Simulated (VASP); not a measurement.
Input of a VASP 6.6.1 run:

INCAR

```
PREC = Accurate
ENCUT = 520
EDIFF = 1E-6
ISMEAR = 0
SIGMA = 0.03
LREAL = False
LASPH = True
NELM = 150
ALGO = Normal
ISIF = 2
LWAVE = False
LCHARG = False
METAGGA = R2SCAN
LMIXTAU = True
KPAR = 4
```

KPOINTS

```
Automatic mesh
0
Gamma
  10 10 10
```

POSCAR

```
NaTaO2                                  
1.0
    1.4801868464      0.8545862724      5.9451216451
   -1.4801868464      0.8545862724      5.9451216451
    0.0000000000     -1.7091725448      5.9451216451
  Na              Ta              O             
     1     1     2
Direct
     0.1691418671904756    0.1691418671904756    0.1691418671904756
     0.9993938120505987    0.9993938120505987    0.9993938120505987
     0.5915321648776057    0.5915321648776057    0.5915321648776057
     0.7406616758813271    0.7406616758813271    0.7406616758813271
```

Potentials or basis: VASP PAW PBE potentials, release 64 (Na_pv, Ta_pv, O).

Command:

```sh
$ cat potpaw_PBE.64/Na_pv/POTCAR potpaw_PBE.64/Ta_pv/POTCAR potpaw_PBE.64/O/POTCAR > POTCAR
$ mpirun -np 4 vasp_std > vasp.out
```

What does it give for the pressure?

-5.1 GPa.

Predict the largest force.

0.101 eV/Å.

What does it give for the band gap on the k mesh?

1.76 eV, indirect (least direct gap 2.14 eV).

Stress tensor (GPa, compression positive):
```
-4.93  0.00  0.00
 0.00 -4.93  0.00
 0.00  0.00 -5.30
```

Caveat: the PAW data sets were made with another functional, which shifts forces and pressure a little; spin-orbit coupling is left out, which moves the levels of the heavy elements. A k mesh can miss the band edges.

The r2SCAN single point behind this (4 atoms in its input) took 5.4 min (wall time) on 4 MPI ranks of Intel Xeon Platinum 8488C (Sapphire Rapids). The host was shared with other jobs, which can slow a run.
